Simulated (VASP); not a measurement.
Data:

```xyz
17
Lattice="5.8765 0.0000 0.0000 2.9382 5.0892 0.0000 0.0000 0.0000 21.4556" Properties=species:S:1:pos:R:3 pbc="T T T"
Au     0.0000     0.0000     7.1292
Au     2.9382     0.0000     7.1292
Au     1.4691     2.5446     7.1292
Au     4.4074     2.5446     7.1292
Au     1.4691     0.8482     9.5282
Au     4.4074     0.8482     9.5282
Au     2.9382     3.3928     9.5282
Au     5.8765     3.3928     9.5282
Au     0.0000     1.6964    11.9273
Au     2.9382     1.6964    11.9273
Au     1.4691     4.2410    11.9273
Au     4.4074     4.2410    11.9273
Au     0.0000     0.0000    14.3264
Au     2.9382     0.0000    14.3264
Au     1.4691     2.5446    14.3264
Au     4.4074     2.5446    14.3264
F      2.9382     1.6964    15.5057
```

Level of theory: PBE GGA, VASP's PBE PAW potentials (set 64) (plane waves; VASP). Settings: PREC = Normal, EDIFF = 1E-5, 400 eV cut-off, 5×5×1 Γ-centred mesh, first-order Methfessel-Paxton smearing of 0.10 eV, potentials Au F.

At this cut-off the stress carries a Pulay error, which pulls relaxed volumes low.

Question: The ions are relaxed. Give the cell that the relaxation ends in.

Answer: 
```xyz
17
Lattice="5.8765 0.0000 0.0000 2.9382 5.0892 0.0000 0.0000 0.0000 21.4556" Properties=species:S:1:pos:R:3 pbc="T T T"
Au     0.0000     0.0000     7.1247
Au     2.9382     0.0013     7.1472
Au     1.4702     2.5440     7.1472
Au     4.4063     2.5440     7.1472
Au     1.4658     0.8463     9.5356
Au     4.4107     0.8463     9.5356
Au     2.9382     3.3966     9.5356
Au     5.8765     3.3928     9.5243
Au     5.8765     1.6995    11.8838
Au     2.9382     1.6964    11.8857
Au     7.3429     4.2394    11.8838
Au     4.4101     4.2394    11.8838
Au     0.0000     0.0000    14.2443
Au     5.8765     5.0479    14.2503
Au     7.3098     2.5653    14.2503
Au     4.4432     2.5653    14.2503
F      2.9382     1.6964    15.9208
```

Question: How much energy does the relaxation gain?

Answer: The energy (σ→0) changes by -76.4 meV/atom, in 11 ionic steps.

```json
[
 {"step": "1", "E(σ→0) (eV)": "-50.8451", "max force (eV/Å)": "5.247", "pressure (GPa)": "0.29", "volume (Å³)": "641.66"},
 {"step": "2", "E(σ→0) (eV)": "-51.8768", "max force (eV/Å)": "1.537", "pressure (GPa)": "-0.44", "volume (Å³)": "641.66"},
 {"step": "3", "E(σ→0) (eV)": "-51.9657", "max force (eV/Å)": "0.886", "pressure (GPa)": "-0.53", "volume (Å³)": "641.66"},
 {"step": "4", "E(σ→0) (eV)": "-51.9659", "max force (eV/Å)": "0.826", "pressure (GPa)": "-0.53", "volume (Å³)": "641.66"},
 {"step": "5", "E(σ→0) (eV)": "-52.0418", "max force (eV/Å)": "0.687", "pressure (GPa)": "-0.67", "volume (Å³)": "641.66"},
 {"step": "6", "E(σ→0) (eV)": "-52.1109", "max force (eV/Å)": "0.349", "pressure (GPa)": "-0.85", "volume (Å³)": "641.66"},
 {"step": "7", "E(σ→0) (eV)": "-52.1339", "max force (eV/Å)": "0.130", "pressure (GPa)": "-0.89", "volume (Å³)": "641.66"},
 {"step": "8", "E(σ→0) (eV)": "-52.1370", "max force (eV/Å)": "0.125", "pressure (GPa)": "-0.90", "volume (Å³)": "641.66"},
 {"step": "9", "E(σ→0) (eV)": "-52.1413", "max force (eV/Å)": "0.080", "pressure (GPa)": "-0.91", "volume (Å³)": "641.66"},
 {"step": "10", "E(σ→0) (eV)": "-52.1426", "max force (eV/Å)": "0.063", "pressure (GPa)": "-0.91", "volume (Å³)": "641.66"},
 {"step": "11", "E(σ→0) (eV)": "-52.1439", "max force (eV/Å)": "0.025", "pressure (GPa)": "-0.92", "volume (Å³)": "641.66"}
]
```

The cell is a thin slab with vacuum, built from Au (fcc): (111) face, F adsorbed.
